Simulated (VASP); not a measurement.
Data:

```
CsPbBr3
1.0
    6.00518     0.00000     0.00000
    0.00000     6.00518     0.00000
    0.00000     0.00000     6.00518
Cs Pb Br
1 1 3
Direct
  0.00000   0.00000   0.00000
  0.50000   0.50000   0.50000
  0.50000   0.00000   0.50000
  0.00000   0.50000   0.50000
  0.50000   0.50000   0.00000
```

Level of theory: PBE GGA, VASP's PBE PAW potentials (set 64) (plane waves; VASP 6.6.1). Settings: 480 eV cut-off, 6×6×6 Γ-centred mesh, Gaussian smearing of 0.050 eV, potentials Cs_sv Pb_d Br.

Unless said otherwise, spin-orbit coupling is left out, though it shifts the bands of the heavy elements here.

Each row applies one change to this cell, which was relaxed at other settings and keeps the small stress of the first row; at a fixed cut-off the stress holds a Pulay part, so it need not integrate to ΔE exactly. Stress is in GPa, positive when the cell is compressed; gaps are those on the k-mesh, and 0.00 means metallic.

```csv
change,ΔE (meV/atom),σxx,σyy,σzz,"largest shear component, with its sign (GPa)",largest force (eV/Å),gap (eV)
none,0.0,-0.03,-0.03,-0.03,0.00,0.000,1.79
shear strain γ_xy = +0.5 %,0.0,-0.03,-0.03,-0.03,-0.02,0.000,1.78
shear strain γ_xy = -0.5 %,0.0,-0.03,-0.03,-0.03,0.02,0.000,1.78
shear strain γ_xy = +1.0 %,0.1,-0.03,-0.03,-0.03,-0.04,0.000,1.78
shear strain γ_xy = -1.0 %,0.1,-0.03,-0.03,-0.03,0.04,0.000,1.78
shear strain γ_xy = +1.5 %,0.1,-0.03,-0.03,-0.03,-0.07,0.000,1.77
shear strain γ_xy = -1.5 %,0.1,-0.03,-0.03,-0.03,0.07,0.000,1.77
shear strain γ_xy = +2.0 %,0.2,-0.03,-0.03,-0.03,-0.09,0.000,1.76
shear strain γ_xy = -2.0 %,0.2,-0.03,-0.03,-0.03,0.09,0.000,1.76
shear strain γ_xy = +2.5 %,0.4,-0.03,-0.03,-0.03,-0.11,0.000,1.76
shear strain γ_xy = -2.5 %,0.4,-0.03,-0.03,-0.03,0.11,0.000,1.76
shear strain γ_xy = +3.0 %,0.5,-0.03,-0.03,-0.03,-0.13,0.000,1.75
shear strain γ_xy = -3.0 %,0.5,-0.03,-0.03,-0.03,0.13,0.000,1.75
```

Failed runs are left out, and for metals the shear rows, which the mesh's noise covers.

The compound is CsPbBr3 in the cubic perovskite structure, the ideal cubic form; the compound distorts at low or room temperature.
